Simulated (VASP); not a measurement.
# Initial- and final-state core-level shifts of OsPd15

Which atoms of OsPd15 bind their core electrons more tightly, and does the hole change the order?

Method: PBE; plane waves and PAW (Pd, Os), in the first sound run; inputs show where later runs differ, in VASP 6.6.1.

Report form: the programs' logs are mostly left out.

## Step 1: The starting structure

Symmetry: C2/m, No. 12, monoclinic system. The conventional cell has a = 9.638 Å, b = 11.129 Å, c = 4.819 Å, α = 90.00°, β = 109.47°, γ = 90.00°. Pd has 11 Pd at 2.78 Å and 1 Os at 2.78 Å nearest. Nearest to Pd lie 12 Pd at 2.78 Å. Nearest to Pd lie 11 Pd at 2.78 Å and 1 Os at 2.78 Å. Nearest to Pd lie 12 Pd at 2.78 Å. It derives from Pd. Random alloy: site Pd, solute Os, share 0.0625, order random, lattice volume linear between typed atomic volumes. Farther neighbours are not listed.

As a file:

```cif
data_structure
_symmetry_space_group_name_H-M 'C2/m'
_symmetry_Int_Tables_number 12
_cell_length_a 9.6378
_cell_length_b 11.1287
_cell_length_c 4.8189
_cell_angle_alpha 90.000
_cell_angle_beta 109.471
_cell_angle_gamma 90.000
_cell_volume 487.30
loop_
_atom_site_label
_atom_site_type_symbol
_atom_site_symmetry_multiplicity
_atom_site_Wyckoff_symbol
_atom_site_fract_x
_atom_site_fract_y
_atom_site_fract_z
_atom_site_occupancy
Pd1 Pd 4 i 0.25000 0.00000 0.50000 1
Pd2 Pd 4 f 0.25000 0.75000 0.50000 1
Pd3 Pd 8 j 0.75000 0.12500 0.00000 1
Pd4 Pd 4 g 0.00000 0.25000 0.00000 1
Pd5 Pd 2 a 0.00000 0.00000 0.00000 1
Pd6 Pd 4 h 0.50000 0.37500 0.50000 1
Pd7 Pd 4 h 0.50000 0.12500 0.50000 1
Os1 Os 2 b 0.50000 0.00000 0.00000 1
```

## Step 2: Relaxation

The atoms are relaxed first inside the given cell, which is kept (ISIF = 0), since core levels depend on the positions.

The input, INCAR:

```
SYSTEM = OsPd15
PREC = Normal
ENCUT = 330
EDIFF = 1E-05
NELM = 100
ISMEAR = 0
SIGMA = 0.1
LREAL = Auto
ALGO = Fast
GGA = PE
NBANDS = 97
LASPH = .TRUE.
LWAVE = .FALSE.
LCHARG = .FALSE.
KPAR = 8
IBRION = 2
NSW = 50
ISIF = 0
EDIFFG = -0.05
```

The input, POSCAR:

```
OsPd15
1.0
   -7.8692044054      0.0000000000      0.0000000000
    5.9019033041     -5.9019033041      3.9346022027
    7.8692044054      7.8692044054      0.0000000000
Pd Os
15 1
Direct
    0.0000000000      0.5000000000      0.1250000000
    0.0000000000      0.5000000000      0.3750000000
    0.0000000000      0.5000000000      0.6250000000
    0.0000000000      0.5000000000      0.8750000000
    0.0000000000      0.0000000000      0.0000000000
    0.0000000000      0.0000000000      0.2500000000
    0.0000000000      0.0000000000      0.5000000000
    0.0000000000      0.0000000000      0.7500000000
    0.5000000000      0.5000000000      0.1250000000
    0.5000000000      0.5000000000      0.3750000000
    0.5000000000      0.5000000000      0.6250000000
    0.5000000000      0.0000000000      0.0000000000
    0.5000000000      0.0000000000      0.2500000000
    0.5000000000      0.0000000000      0.5000000000
    0.5000000000      0.0000000000      0.7500000000
    0.5000000000      0.5000000000      0.8750000000
```

The input, KPOINTS:

```
Automatic mesh
0
Gamma
7 5 7
0 0 0
```

PAW data sets: Pd and Os (PBE family, release 64).

On the command line:

```
$ mpirun -np 8 vasp_std
```

The job ended after 8.1 min (8 MPI ranks of Intel Xeon 6975P-C (Granite Rapids), shared host; peak memory 5.6 GiB).

The run keeps the 4 symmetry operations of its start, so it cannot find a distortion of lower symmetry.

Step by step:

```tsv
step	energy less that of the first step (eV)	largest force (eV/Å)
1	0.0000	0.5609
2	-0.0852	0.2463
3	-0.0989	0.0901
4	-0.0990	0.0957
5	-0.1018	0.0677
6	-0.1035	0.0635
7	-0.1051	0.0399
```

The atoms that moved most (Å):

```tsv
atom	dx	dy	dz	length
Pd1	0.040	-0.040	-0.018	0.059
Pd3	-0.040	0.040	0.018	0.059
Pd11	0.032	0.032	0.000	0.046
Pd9	-0.032	-0.032	0.000	0.046
Pd5	-0.009	0.034	-0.015	0.038
Pd8	0.009	-0.034	0.015	0.038
Pd6	-0.034	0.009	-0.015	0.038
Pd7	0.034	-0.009	0.015	0.038
```

The relaxed structure:

```
Pd Os
1.0
    -7.86920    0.00000    0.00000
     5.90190   -5.90190    3.93460
     7.86920    7.86920    0.00000
Pd Os
15 1
Direct
  0.98306 0.49542 0.11653
  0.00000 0.50000 0.37500
  0.01694 0.50458 0.63347
  0.00000 0.50000 0.87500
  0.99989 0.99627 0.00157
  0.99989 0.99627 0.24832
  0.00011 0.00373 0.50168
  0.00011 0.00373 0.74843
  0.50000 0.50000 0.12089
  0.50000 0.50000 0.37500
  0.50000 0.50000 0.62911
  0.50000 0.00000 0.00056
  0.50000 0.00000 0.25296
  0.50000 0.00000 0.49704
  0.50000 0.00000 0.74944
  0.50000 0.50000 0.87500
```

Numbers from this step:

```
free energy (TOTEN)     : -88.9196 eV
energy at zero smearing : -88.8452 eV
Fermi energy            : 9.277 eV
```

At PBE, with these data sets, the largest force is down to 0.040 eV/Å.

## Step 3: Initial state

The cell without a hole gives, with ICORELEVEL = 1, the Kohn-Sham core levels of the initial state.

The input, INCAR:

```
SYSTEM = OsPd15
PREC = Normal
ENCUT = 330
EDIFF = 1E-05
NELM = 120
ISMEAR = 0
SIGMA = 0.1
LREAL = Auto
ALGO = Fast
GGA = PE
NBANDS = 97
LASPH = .TRUE.
LORBIT = 11
LWAVE = .FALSE.
LCHARG = .FALSE.
KPAR = 8
ICORELEVEL = 1
ISIF = 0
```

The input, POSCAR:

```
OsPd15
1.0
   -7.8692044054      0.0000000000      0.0000000000
    5.9019033041     -5.9019033041      3.9346022027
    7.8692044054      7.8692044054      0.0000000000
Pd Os
15 1
Direct
    0.9830632845      0.4954179875      0.1165316422
    0.0000000000      0.5000000000      0.3750000000
    0.0169367155      0.5045820125      0.6334683578
    0.0000000000      0.5000000000      0.8750000000
    0.9998880031      0.9962661254      0.0015715853
    0.9998880031      0.9962661254      0.2483164178
    0.0001119969      0.0037338746      0.5016835822
    0.0001119969      0.0037338746      0.7484284147
    0.5000000000      0.5000000000      0.1208930059
    0.5000000000      0.5000000000      0.3750000000
    0.5000000000      0.5000000000      0.6291069941
    0.5000000000      0.0000000000      0.0005638081
    0.5000000000      0.0000000000      0.2529596269
    0.5000000000      0.0000000000      0.4970403731
    0.5000000000      0.0000000000      0.7494361919
    0.5000000000      0.5000000000      0.8750000000
```

The input, KPOINTS:

```
Automatic mesh
0
Gamma
8 5 8
0 0 0
```

On the command line:

```
$ mpirun -np 8 vasp_std
```

Elapsed: 3.1 min, on 8 MPI ranks; peak memory 6.3 GiB.

These are scalar-relativistic Kohn-Sham levels of the ground state, with no core hole, so they are not binding energies.

Numbers from this step:

```yaml
free_energy_toten: -88.9218 eV
energy_at_zero_smearing: -88.8480 eV
fermi_energy: 9.28 eV
```

The two shallowest core shells; atoms whose shallowest level rounds to another's at 0.01 eV are left out. Core levels, by row:

```tsv
atom	shell	level below the Fermi level (eV)
Pd1	4s	84.21
Pd1	4p	49.91
Pd2	4s	83.99
Pd2	4p	49.7
Pd5	4s	84.19
Pd5	4p	49.9
Pd9	4s	84.18
Pd9	4p	49.89
Pd10	4s	83.98
Pd10	4p	49.69
Pd13	4s	84.37
Pd13	4p	50.07
Os16	4f	47.71
Os16	5p	46
```

## Step 4: Core hole, atom Pd1

This step: final-state core hole with the electron kept at the Fermi level, PBE; plane waves and PAW (Pd, Pd, Os) (VASP 6.6.1).

A core electron of Pd1 (3d) is moved to the Fermi level; this atom comes first in POSCAR as a species of its own.

Edit INCAR of step 3 so:

```diff
@@ -12,3 +12,2 @@
 LASPH = .TRUE.
-LORBIT = 11
 LWAVE = .FALSE.
@@ -16,3 +15,7 @@
 KPAR = 8
-ICORELEVEL = 1
+ICORELEVEL = 2
+CLNT = 1
+CLN = 3
+CLL = 2
+CLZ = 1
 ISIF = 0
```

Edit POSCAR of step 3 so:

```diff
@@ -5,4 +5,4 @@
     7.8692044054      7.8692044054      0.0000000000
-Pd Os
-15 1
+Pd Pd Os
+1 14 1
 Direct
```

KPOINTS is that of step 3.

Potentials, in the order of the species: Pd, Pd and Os (PBE family, release 64).

On the command line:

```
$ mpirun -np 8 vasp_std
```

Wall time 2.9 min (8 MPI ranks); peak memory 6.3 GiB; 23 min of CPU time.

This run has no spin polarisation.

Numbers from this step:

| Property | Result |
| --- | --- |
| free energy (TOTEN) | -235.4052 eV |
| energy at zero smearing | -235.3384 eV |
| Fermi energy | 9.249 eV |

This is the reference for holes on Pd.

## Step 5: Core hole, atom Pd11

The same hole on the next atom.

INCAR is that of step 4.

Edit POSCAR of step 4 so:

```diff
@@ -8,2 +8,3 @@
 Direct
+    0.5000000000      0.5000000000      0.6291069941
     0.9830632845      0.4954179875      0.1165316422
@@ -18,3 +19,2 @@
     0.5000000000      0.5000000000      0.3750000000
-    0.5000000000      0.5000000000      0.6291069941
     0.5000000000      0.0000000000      0.0005638081
```

KPOINTS is that of step 4.

On the command line:

```
$ mpirun -np 8 vasp_std
```

It took 2.9 min on 8 MPI ranks; peak memory 6.3 GiB; 23 min of CPU time.

Against the hole on Pd1 the energy differs by +0.04 eV.

## Step 6: Core hole, atom Pd13

INCAR is that of step 5.

Edit POSCAR of step 5 so:

```diff
@@ -8,3 +8,3 @@
 Direct
-    0.5000000000      0.5000000000      0.6291069941
+    0.5000000000      0.0000000000      0.2529596269
     0.9830632845      0.4954179875      0.1165316422
@@ -19,4 +19,4 @@
     0.5000000000      0.5000000000      0.3750000000
+    0.5000000000      0.5000000000      0.6291069941
     0.5000000000      0.0000000000      0.0005638081
-    0.5000000000      0.0000000000      0.2529596269
     0.5000000000      0.0000000000      0.4970403731
```

KPOINTS is that of step 5.

On the command line:

```
$ mpirun -np 8 vasp_std
```

It took 2.8 min on 8 MPI ranks; peak memory 6.3 GiB.

Against the hole on Pd1 the energy differs by +0.18 eV.

## Step 7: Summary

This step: core-level shifts, PBE; plane waves and PAW (VASP 6.6.1).

No new run; the numbers come from the runs before.

A positive shift is a higher binding energy. Cost is wall time times ranks on a shared host. Core-level shifts:

```tsv
atom	region	shell	Kohn-Sham level below the Fermi level (eV)	initial-state shift (eV)	final-state shift (eV)	shifts are from	cost (core minutes)
Pd1		3d	324.8	0	0	Pd1	23.47
Pd11		3d	324.7	-0.0167	0.04346	Pd1	22.8
Pd13		3d	324.9	0.1842	0.1835	Pd1	22.53
```

## Step 8: Summary of results

| Property | Result |
| --- | --- |
| Pd11 3d, from Pd1 | initial state -0.02 eV, final state +0.04 eV |
| Pd13 3d, from Pd1 | initial state +0.18 eV, final state +0.18 eV |

**Reading.** Against Pd1, Pd11 is shifted by -0.02 eV in the initial state and by +0.04 eV with the hole; against Pd1, Pd13 is shifted by +0.18 eV in the initial state and by +0.18 eV with the hole (energies extrapolated to zero smearing). Only these atoms were given a hole, so other sites aren't ranked. The difference of the two pictures holds the screening of the hole, but also the cell's limits: holes repeat 4.8 Å apart, and the electron from the core stays in the cell, where it moves the Fermi energy by -0.03 to -0.03 eV; that is about as much as the final-state shift of Pd11, or more, so there size and sign aren't settled. Cell size, mesh and smearing weren't varied between the hole runs. The other core electrons are frozen, spin-orbit splitting and multiplets are absent, and only shifts between atoms of one element are meaningful. Not tabulated here, as repeats of values shown or as unfit to read for their mesh, reference level or band range: core levels (core hole).

[Lines on the potential files, build, host, timing and source positions are cut from VASP's logs without a mark.]

[Logs are printed without paths, hosts, clocks, repeated set-up lines and the standing remarks that a program may print on its own settings, such as how far it seeks lower states.]

[Hosts, paths, dates, database ids (printed as entryN), source tags and the programs' standing remarks are cut or masked in the printed files.]
